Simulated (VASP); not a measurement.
Method: LDA (Ceperley-Alder, Perdew-Zunger), VASP's LDA PAW potentials (set 64) (plane waves; VASP).

A VASP calculation is set up with these files.

File KPOINTS:
```
Automatic mesh
0
Gamma
9 9 9
0 0 0
```

File POSCAR:
```
Mg2Sn
1.0
  0.0000000000   3.3253388660   3.3253388660
  3.3253388660   0.0000000000   3.3253388660
  3.3253388660   3.3253388660   0.0000000000
Mg Sn
2 1
Cartesian
  1.6626694330   1.6626694330   1.6626694330
  4.9880082990   4.9880082990   4.9880082990
  0.0000000000   3.3253388660   3.3253388660
```

**INCAR**
```
! general
SYSTEM =Mg2Sn
PREC   =Accurate
ENCUT  =520   ! plane-wave cut-off (eV)
LREAL  =.FALSE.   ! projection in real space or not
LASPH  =.TRUE.

! electronic loop
EDIFF  =1E-6
NELM   =100
ALGO   =Normal
LMAXMIX=4   ! l cut-off of mixed one-centre charges

! smearing
ISMEAR =1
SIGMA  =0.1

! ions
IBRION =2   ! conjugate gradients
NSW    =60   ! most ionic steps
ISIF   =3
EDIFFG =-0.01

! output
LWAVE  =.FALSE.
LCHARG =.FALSE.
```

POTCAR, in this order: Mg Sn_d (LDA.64 set). Program: vasp_std.

What VASP printed:

### OUTCAR
```
 ion  position               nearest neighbor table
   1  0.250  0.250  0.250-   3 2.88   3 2.88   3 2.88   3 2.88   2 3.33   2 3.33   2 3.33   2 3.33
                             2 3.33   2 3.33
   2  0.750  0.750  0.750-   3 2.88   3 2.88   3 2.88   3 2.88   1 3.33   1 3.33   1 3.33   1 3.33
                             1 3.33   1 3.33
   3  0.000  0.000  0.000-   2 2.88   2 2.88   2 2.88   1 2.88   2 2.88   1 2.88   1 2.88   1 2.88
  LATTYP: Found a face centered cubic cell.
 ALAT       =     6.6506777320
 Subroutine PRICEL returns:
 Original cell was already a primitive cell.
 Subroutine GETGRP returns: Found 48 space group operations
The static configuration has the point symmetry O_h .
The dynamic configuration has the point symmetry O_h .
 Subroutine INISYM returns: Found 48 space group operations
 Subroutine IBZKPT returns following result:
 Found     35 irreducible k-points:

 Following reciprocal coordinates:
            Coordinates               Weight
  0.000000  0.000000  0.000000      1.000000
  0.111111  0.000000  0.000000      8.000000
  0.222222  0.000000  0.000000      8.000000
  0.333333  0.000000  0.000000      8.000000
  0.444444  0.000000  0.000000      8.000000
  0.111111  0.111111  0.000000      6.000000
...
```

### OSZICAR
```
       N       E                     dE             d eps       ncg     rms          rms(c)
DAV:   1     0.900470691473E+02    0.90047E+02   -0.85468E+03   910   0.145E+03
DAV:   2    -0.215590432227E+01   -0.92203E+02   -0.90315E+02   950   0.320E+02
DAV:   3    -0.913502541362E+01   -0.69791E+01   -0.68370E+01  1140   0.850E+01
DAV:   4    -0.930918834466E+01   -0.17416E+00   -0.17412E+00  1129   0.149E+01
DAV:   5    -0.931552821476E+01   -0.63399E-02   -0.63397E-02  1251   0.262E+00    0.348E+00
DAV:   6    -0.902129804737E+01    0.29423E+00   -0.31707E-01  1090   0.241E+00    0.189E+00
DAV:   7    -0.893713630074E+01    0.84162E-01   -0.24152E-01  1095   0.321E+00    0.445E-01
DAV:   8    -0.893602625712E+01    0.11100E-02   -0.15280E-02  1085   0.161E+00    0.169E-01
DAV:   9    -0.893590039788E+01    0.12586E-03   -0.14355E-03  1135   0.498E-01    0.405E-02
DAV:  10    -0.893584606342E+01    0.54334E-04   -0.15593E-04  1095   0.745E-02    0.147E-02
DAV:  11    -0.893584631018E+01   -0.24677E-06   -0.23708E-05  1110   0.479E-02    0.915E-03
DAV:  12    -0.893584596629E+01    0.34389E-06   -0.74214E-07   698   0.132E-02
   1 F= -.89358460E+01 E0= -.89358754E+01  d E =-.893585E+01
```

OUTCAR:
```
------------------------ aborting loop because EDIFF is reached ----------------------------------------
  FORCE on cell =-STRESS in cart. coord.  units (eV):
  Direction    XX          YY          ZZ          XY          YZ          ZX
  --------------------------------------------------------------------------------------
  Total        0.0088882      0.0088882      0.0088882      0.0000000     -0.0000000     -0.0000000
  in kB        0.1936372      0.1936372      0.1936372      0.0000000     -0.0000000     -0.0000000
  external PRESSURE =       0.1936372 kB  Pullay stress =       0.0000000 kB
  volume of cell :       73.54
      direct lattice vectors                 reciprocal lattice vectors
     0.000000000  3.325338866  3.325338866    -0.150360616  0.150360616  0.150360616
     3.325338866  0.000000000  3.325338866     0.150360616 -0.150360616  0.150360616
     3.325338866  3.325338866  0.000000000     0.150360616  0.150360616 -0.150360616
  FREE ENERGIE OF THE ION-ELECTRON SYSTEM (eV)
  ---------------------------------------------------
  free  energy   TOTEN  =        -8.9358459663 eV

  energy  without entropy=       -8.9359341761  energy(sigma->0) =       -8.93587537

 reached required accuracy - stopping structural energy minimisation
```
(Selected blocks of OUTCAR.)

### OUTCAR
```
 val. band max:        4.3619378032   @ k =   0.4444   0.4444   0.0000

 cond. band min:       4.4317154509   @ k =   0.0000   0.0000   0.0000


 Fermi energy:         4.3762539575

 k-point     1 :       0.0000    0.0000    0.0000
  band No.  band energies     occupation
      1     -16.4863      2.00000
      2     -16.4863      2.00000
      3     -16.4863      2.00000
      4     -16.4411      2.00000
      5     -16.4411      2.00000
      6      -4.9295      2.00000
      7       4.4317      0.20278
      8       4.4317      0.20278
      9       4.4317      0.20278
     10       6.0187     -0.00000
     11       6.6700      0.00000
     12       6.6700      0.00000
     13       6.6700      0.00000

 k-point     2 :       0.1111    0.0000    0.0000
  band No.  band energies     occupation
      1     -16.4862      2.00000
      2     -16.4858      2.00000
      3     -16.4858      2.00000
      4     -16.4410      2.00000
      5     -16.4410      2.00000
      6      -4.8248      2.00000
      7       3.3227      2.00000
      8       4.2725      2.05719
      9       4.2725      2.05719
     10       6.1254     -0.00000
     11       6.9172      0.00000
     12       6.9172      0.00000
     13       7.3203      0.00000

 k-point     3 :       0.2222    0.0000    0.0000
  band No.  band energies     occupation
      1     -16.4860      2.00000
      2     -16.4846      2.00000
      3     -16.4846      2.00000
      4     -16.4408      2.00000
      5     -16.4408      2.00000
      6      -4.5230      2.00000
      7       1.7791      2.00000
      8       3.9735      2.00000
      9       3.9735      2.00000
     10       5.7077     -0.00000
     11       7.1810      0.00000
     12       7.1810      0.00000
     13       8.7541      0.00000

 k-point     4 :       0.3333    0.0000    0.0000
  band No.  band energies     occupation
      1     -16.4858      2.00000
      2     -16.4833      2.00000
      3     -16.4833      2.00000
...
```

Unless said otherwise, spin-orbit coupling is left out, though it shifts the bands of the heavy elements here.

The compound is Mg2Sn in the antifluorite structure. It was relaxed first. The start is the result of an earlier pass.
